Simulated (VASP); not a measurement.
Data:

```
CELL_PARAMETERS angstrom
      0.00000     2.77000     2.77000
      2.77000     0.00000     2.77000
      2.77000     2.77000     0.00000
ATOMIC_POSITIONS crystal
  Ba 0.00000 0.00000 0.00000
  O  0.50000 0.50000 0.50000
```

Computed with eigenvalue-self-consistent GW0 on PBE orbitals, VASP's PBE PAW potentials (set 64) (plane waves; VASP). Run with PREC = Normal, 500 eV cut-off, 4×4×4 Γ-centred mesh, Gaussian smearing of 0.010 eV, potentials Ba_sv_GW O_GW_new.

The mesh is coarse and the basis finite, so the quasiparticle values are not converged.

Question: The job: BaO (rock salt), 2 atoms, evGW0@PBE, GW step (160 bands), 500 eV, 4×4×4 Γ-centred mesh. Roughly how much core time does it take on a busy server core?

Answer: About 20 core-minutes (one run on a shared machine, a rough figure). It had 8 irreducible k-points, 160 bands, up to 1106 plane waves, 64 frequency points and a setting of 4 GW iterations.

The compound is BaO in the rock salt structure. The cell was not relaxed at this level. The k-mesh is coarse (spacing up to 0.49 per Å, 2π included), so the numbers may not be converged in it.
